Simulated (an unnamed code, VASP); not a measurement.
# CoTe2: VASP beside the unnamed code

Wanted: the spread between two codes on one cell, functional and k mesh. Of the first pair: The structure shown is the start of the unnamed-code relaxation below; VASP solves that cell, so the two are compared at the walk's first step.

Main program and level: unnamed code; plane waves, with VASP 6.6.1 beside it; PBEsol.

## (1) The starting structure

The cell holds 3 atoms: 1 Co and 2 Te. Cell: a = 3.836 Å, b = 3.836 Å, c = 30.253 Å, α = 90.0°, β = 90.0°, γ = 120.0°. Vacuum lies along c. The height across the vacuum is the one that the program set for its solve, not the one typed.

As a file:

```cif
data_structure
_symmetry_space_group_name_H-M 'P 1'
_symmetry_Int_Tables_number 1
_cell_length_a 3.8360
_cell_length_b 3.8360
_cell_length_c 30.2531
_cell_angle_alpha 90.000
_cell_angle_beta 90.000
_cell_angle_gamma 120.000
_cell_volume 385.53
loop_
_atom_site_label
_atom_site_type_symbol
_atom_site_fract_x
_atom_site_fract_y
_atom_site_fract_z
_atom_site_occupancy
Co1 Co 0.00000 0.00000 0.31776 1
Te2 Te 0.33333 0.66667 0.37109 1
Te3 Te 0.66667 0.33333 0.26444 1
```

## (2) the unnamed code: relaxation, PBEsol

The unnamed code runs on its default PAW (the set named soft_2) files.

The two programs are compared at the cell with which this relaxation starts, whose forces are those of its first step.

input.yaml reads:

```yaml
crystal:
  lattice:
    - [3.836, 0.0, 0.0]
    - [-1.918, 3.3220734489, 0.0]
    - [0.0, 0.0, 19.2265366365]
  atoms:
    - { symbol: Co, position: [0.0, 0.0, 0.5] }
    - { symbol: Te, position: [0.3333333333, 0.6666666667, 0.5839084204] }
    - { symbol: Te, position: [0.6666666667, 0.3333333333, 0.4160915796] }
  periodic: [true, true, false]
kpoints:
  mp_grid: { grid: [6, 6, 1] }
hamiltonian:
  xc: pbesol
scf:
  occupations: { method: fermi_dirac, width: 0.02 }
relax:
  f_tol: 0.01
  max_steps: 80
  cell: {}
output:
  write_density: true
  write_potential: true
  elf: true
  volumetric_format: npy
```

Command:

```
> dft run input.yaml --threads 8 --pin off --max-ram 14745MiB --backend cpu --events-out ev --progress --plain --runs-dir out
```

Numbers of over 12 decimals in the logs are rounded to 6 here.

Output:

```text
Warning: crystal.periodic: the lattice vector that does not repeat stood 0.000° off the slab's normal, 19.227 Å along it as the deck builds it. The run solves the slab on a vector along the normal, 30.253 Å long, with every atom where it was (on the deck's vector they left 16.00 Å outside them, and the widest stretch free of ions among them is 1.61 Å). A fractional position that the run reports is one of the run's ce [...]
crystal.periodic: the lattice vector that does not repeat stood 0.000° off the slab's normal, 19.227 Å along it as the deck builds it. The run solves the slab on a vector along the normal, 30.253 Å long, with every atom where it was (on the deck's vector they left 16.00 Å outside them, and the widest stretch free of ions among them is 1.61 Å). A fractional position that the run reports is one of the run's cell, which [...]
Engine: dft, aarch64-unknown-linux-gnu
Pseudopotentials: kind: paw
Pseudopotential: Co, paw, valence charge 17, recommended cutoff 420 eV (normal), Co.paw
Pseudopotential: Te, paw, valence charge 16, recommended cutoff 420 eV (normal), Te.paw
Functional definition: PBEsol
  exchange = pbesol_x
  correlation = pbesol_c
Crystal: 3 atoms, lattice volume = 385.529 Å³
Basis set: ecut = 420 eV, 7529 PW (Γ), exchange–correlation on 54×54×432 points (8 copies of the dense FFT grid, shifted against one another)
Bands: 30, of which v1, the nominal top of the filled ones, is band 25 counted from 1 (24 counted from 0)
Symmetry: 12 space group operations
Space group: P-3m1 (ITA 164), of the structure as read, at distance tolerance 7.3e-5 Å
k-points: 7 of 36
Non-local potential: Co, projectors of the file, l = 0: 3, l = 1: 2, l = 2: 3, l = 3: 1
Non-local potential: Te, projectors of the file, l = 0: 2, l = 1: 2, l = 2: 2, l = 3: 2
PAW form: soft (Blöchl's): semilocal exchange-correlation on the pseudo side does not see the compensation charge
PAW frozen core: Co, regenerated for the run's functional, and the local potential with it (the file was generated under x = pbe(κ = 0.804, μ = 0.219515), c = pbe(β = 0.066725))
PAW frozen core: Te, regenerated for the run's functional, and the local potential with it (the file was generated under x = pbe(κ = 0.804, μ = 0.219515), c = pbe(β = 0.066725))
PAW one-centre angular grid: Co, 590 points (default); XC on 64 Gauss nodes
PAW one-centre angular grid: Te, 590 points (default); XC on 64 Gauss nodes
Initial density: superposition of atomic densities (neutral atoms: chi_scale 0, normalization atom), corrected by the library's trained network
Initial wavefunctions: pseudopotential atomic-orbital guess
Functional: x = pbesol(κ = 0.804, μ = 0.123457), c = pbesol(β = 0.046)
SCF iter   1: F=—  HF=-18895.422110 eV  |F-HF|=—  |Δ(HF+E_count)|=         —  Δρ=6.32e-3  dr2=1.22e-1  ethr=1.77e-3  ⟨swp⟩=16.9  Hψ=1455  notcnv=0
[...]
SCF 6 converged in 7 iterations: F = -18896.367545 eV  dr2 = 2.99e-7
relax step   6: F+E_penalty+E_count = -18896.36754528 eV  Δ(F+E_penalty+E_count) = -5.862e-3 eV  max|allowed force component| = 1.861e-4 eV/Å  Δτ_max = 0.0251 Å  P = +0.064 N/m  Ω = 338.258 Å³  energy of the carried Pulay correction = +2.784e-3 eV  fix = [c, alpha, beta]  reactions: c +0.000 N/m  (7 SCF iters, dr2 threshold 3.00e-7 eV, accepted)
[...]
relax step   7: F+E_penalty+E_count = -18896.36753984 eV  Δ(F+E_penalty+E_count) = +5.442e-6 eV  max|allowed force component| = 2.211e-3 eV/Å  Δτ_max = 0.0027 Å  P = -0.003 N/m  Ω = 339.043 Å³  energy of the carried Pulay correction = +2.734e-3 eV  fix = [c, alpha, beta]  reactions: c -0.000 N/m  (8 SCF iters, dr2 threshold 5.89e-9 eV, accepted)
[...]
relax step   8: F+E_penalty+E_count = -18896.36530566 eV  Δ(F+E_penalty+E_count) = +2.234e-3 eV  max|allowed force component| = 2.365e-3 eV/Å  Δτ_max = 0.0000 Å  P = -0.015 N/m  Ω = 339.043 Å³  fix = [c, alpha, beta]  reactions: c -0.000 N/m  stress off target by 1.46e-2 N/m on what of the cell is left free  SCF on the basis re-selected at this cell (its energy is not comparable with the rows above)  (11 SCF iters)
basis re-selected at this cell: Δ(F+E_penalty+E_count) = +2.234e-3 eV, ΔP = -0.011 N/m vs the last step (what re-selecting the basis moved, of the pressure what is left beyond the Pulay correction that the steps carried, after the strain that the cell walked since its last selection, with what the two solves' SCF thresholds leave and, on support functions, any second-order correction that the steps lacked; it is no measure of the basis error at this ecutwfc). The dense FFT grid was sized anew with the basis: this SCF ran on 25×25×216 points, the steps before it on 27×27×216, so part of this shift can come from that change (see relax.cell in the input reference). [rest of the remark cut]
SCF converged after 11 iterations
Free energy (F): -18896.365306 eV
Harris-Foulkes:  -18896.365306 eV  (|F-HF|=3.64e-11)
Internal energy: -18896.359871 eV  (E = F + TS)
E sigma→0 (E₀):  -18896.362588 eV
Entropy (-TS):   -0.005435 eV (-1.812 meV/atom)
Fermi energy:    -4.831449 eV
--- Per-component energies (eV) ---
  E_band       = -1595.126950
  E_kinetic    = 820.602757
  E_local      = -124676.132019  (includes V_loc(G=0)·N_el)
  E_nonlocal   = -155.714255
  E_hartree    = 62042.228929
  E_xc         = -405.484457
  E_vxc        = -414.183130  (∫ρ·V_xc dr)
  E_paw        = -10655.719002  (= ΣΔE_a)
  E_vpaw       = -1254.158040  (= ΣTr[D̂ρ^β])
  E_aug_tail   = -0.000340  (compensation charges beyond the density's cutoff)
  E_ewald      = 54132.920468
  E_core_change = 0.938050  (= ΣΔE_core)
  E_smearing   = -0.005435  (= −TS)
  E_closure    = -0.000000  (closes the sum)
  Σ components = -18896.365306   (vs F -18896.365306, Δ=0.00e0)
--- Forces (eV/Å), atoms counted from 1 ---
  atom   1  Co    -0.00000000     0.00000000     0.00000000
  atom   2  Te     0.00000000    -0.00000000     0.00236512
  atom   3  Te     0.00000000     0.00000000    -0.00236512
  max |Σ_I F_I| component: 1.16e-18 eV/Å
--- 2D stress c σ (N/m, compression-positive) ---
       -0.014559      -0.000000       0.000000
       -0.000000      -0.014559      -0.000000
        0.000000      -0.000000      -0.000000
  P = ½ c Tr σ = -0.0146 N/m
--- Band table (eV; the first three rows and the last of 7) ---
  k-point 0: bands = [... 21 lower, -5.7108, -5.7009, -3.4826, -3.4826, -1.9148, -1.9148, -0.6428, -0.3187, ... 1 higher]
  k-point 1: bands = [... 21 lower, -5.9231, -5.2580, -4.7768, -4.0486, -3.4578, -2.2193, -0.2055, 0.0558, ... 1 higher]
  k-point 2: bands = [... 21 lower, -6.3082, -5.9770, -5.3135, -5.1273, -3.4419, -2.4838, -0.5145, 0.6054, ... 1 higher]
  k-point 6: bands = [... 21 lower, -7.1646, -5.9778, -5.4117, -5.4117, -3.7966, -3.7966, -0.0046, 1.8968, ... 1 higher]
  the weakly bound empty levels are not read free of the cell's end (no_gap_told)
--- Relaxed structure (7 steps of the walk, 7 accepted, 1 SCFs on fresh bases) ---
  F+E_penalty+E_count = -18896.36530566 eV   max|allowed force component| = 2.365e-3 eV/Å   (the final SCF, on the basis selected at the relaxed cell)
  cell:  # Å, volume = 339.0432 Å³
    - [3.597306, 0.0, 0]
    - [-1.798653, 3.115359, 0]
    - [0, 0, 30.253073]
  atoms:
    - { symbol: Co, position: [0, 0, 0.317762] }
    - { symbol: Te, position: [0.333333, 0.666667, 0.364559] }
    - { symbol: Te, position: [0.666667, 0.333333, 0.270964] }
```

The job ended after 7.2 s (8 threads of Arm Neoverse V2, shared host; peak memory 0.8 GiB).

## (3) VASP: single point, PBEsol, start cell, pair 1

The same cell, functional, mesh and smearing now go to VASP, with its own data sets.

Lines of VASP's logs that name or quote its potential files are left out.

INCAR reads:

```
SYSTEM = CoTe2
PREC = Accurate
ENCUT = 520
EDIFF = 1E-06
NELM = 120
ISMEAR = -1
SIGMA = 0.02
LREAL = .FALSE.
ALGO = Normal
GGA = PS
NBANDS = 16
LASPH = .TRUE.
LORBIT = 11
LWAVE = .FALSE.
LCHARG = .FALSE.
ISIF = 2
LDIPOL = .TRUE.
IDIPOL = 3
DIPOL = 0.5 0.5 0.318
LVHAR = .TRUE.
GGA_COMPAT = .FALSE.
NELMDL = -8
```

POSCAR reads:

```
CoTe2
1.0
    3.8360000000      0.0000000000      0.0000000000
   -1.9180000000      3.3220730000      0.0000000000
    0.0000000000      0.0000000000     30.2530730000
Co Te
1 2
Direct
    0.0000000000      0.0000000000      0.3177617031
    0.3333334337      0.6666668673      0.3710874925
    0.6666667168      0.3333334337      0.2644359467
```

KPOINTS reads:

```
Automatic mesh
0
Gamma
6 6 1
0 0 0
```

Potentials, in the order of the species: Co and Te (PBE family, release 64).

Command:

```
> mpirun -np 1 vasp_std
```

Output:

```text
[banner, memory and clock lines left out]
running    1 mpi-ranks, on    1 nodes
 distrk:  each k-point on    1 cores,    1 groups
 distr:  one band on    1 cores,    1 groups

 POSCAR found type information on POSCAR CoTe
 POSCAR found :  2 types and       3 ions
|                                                                             |
|               ----> ADVICE to this user running VASP <----                  |
|                                                                             |
|     You enforced a specific xc type in the INCAR file but a different       |
|     [... a line on the potential file left out ...]
|     I HOPE YOU KNOW WHAT YOU ARE DOING!                                     |
|                                                                             |

 LDA part: xc-table for (Slater+PW92), standard interpolation
 POSCAR, INCAR and KPOINTS ok, starting setup
 FFT: planning ... GRIDC
 FFT: planning ... GRID_SOFT
 FFT: planning ... GRID
 WAVECAR not read
 entering main loop
       N       E                     dE             d eps       ncg     rms          rms(c)
DAV:   1     0.130400378005E+03    0.13040E+03   -0.58921E+03   224   0.867E+02
DAV:   2    -0.130627646086E+01   -0.13171E+03   -0.12555E+03   280   0.204E+02
DAV:   3    -0.151347128070E+02   -0.13828E+02   -0.13560E+02   288   0.650E+01
DAV:   4    -0.156692433866E+02   -0.53453E+00   -0.53391E+00   352   0.146E+01
DAV:   5    -0.156754918038E+02   -0.62484E-02   -0.62468E-02   360   0.155E+00
DAV:   6    -0.156756525492E+02   -0.16075E-03   -0.16074E-03   360   0.165E-01
DAV:   7    -0.156756575964E+02   -0.50473E-05   -0.50470E-05   344   0.301E-02
DAV:   8    -0.156756577512E+02   -0.15482E-06   -0.15462E-06   312   0.442E-03    0.134E+01
DAV:   9    -0.272946980107E+02   -0.11619E+02   -0.44269E+01   232   0.124E+02    0.305E+01
DAV:  10    -0.155829380680E+02    0.11712E+02   -0.12981E+01   280   0.661E+01    0.111E+01
DAV:  11    -0.146594315146E+02    0.92351E+00   -0.89486E+00   320   0.512E+01    0.779E+00
DAV:  12    -0.142190807001E+02    0.44035E+00   -0.13807E+00   296   0.167E+01    0.221E+00
DAV:  13    -0.142236789360E+02   -0.45982E-02   -0.15188E-01   344   0.511E+00    0.204E+00
DAV:  14    -0.142066321233E+02    0.17047E-01   -0.38182E-02   296   0.370E+00    0.947E-01
[...]
DAV:  22    -0.142048685597E+02   -0.48161E-04   -0.42287E-06   264   0.296E-02    0.656E-03
DAV:  23    -0.142048850085E+02   -0.16449E-04   -0.13390E-06   248   0.694E-03    0.269E-03
DAV:  24    -0.142048983622E+02   -0.13354E-04   -0.58387E-07   216   0.713E-03    0.213E-03
DAV:  25    -0.142049039033E+02   -0.55411E-05   -0.17162E-07   232   0.399E-03    0.113E-03
DAV:  26    -0.142049059220E+02   -0.20187E-05   -0.47841E-08   232   0.149E-03    0.120E-03
DAV:  27    -0.142049078444E+02   -0.19223E-05   -0.35962E-08   224   0.135E-03    0.744E-04
DAV:  28    -0.142049092005E+02   -0.13561E-05   -0.26632E-08   208   0.182E-03    0.340E-04
DAV:  29    -0.142049095657E+02   -0.36526E-06   -0.67084E-09   240   0.546E-04
   1 F= -.14204910E+02 E0= -.14201896E+02  d E =-.602739E-02
```

(Continued in part 2 of 2.)

[Lines on the potential files, build, host, timing and source positions are cut from VASP's logs without a mark.]

[Logs are printed without paths, hosts, clocks, repeated set-up lines and the standing remarks that a program may print on its own settings, such as how far it seeks lower states.]

[Hosts, paths, dates, database ids (printed as entryN), source tags and the programs' standing remarks are cut or masked in the printed files.]

[VASP runs that did not converge can be left out without a line of their own.]
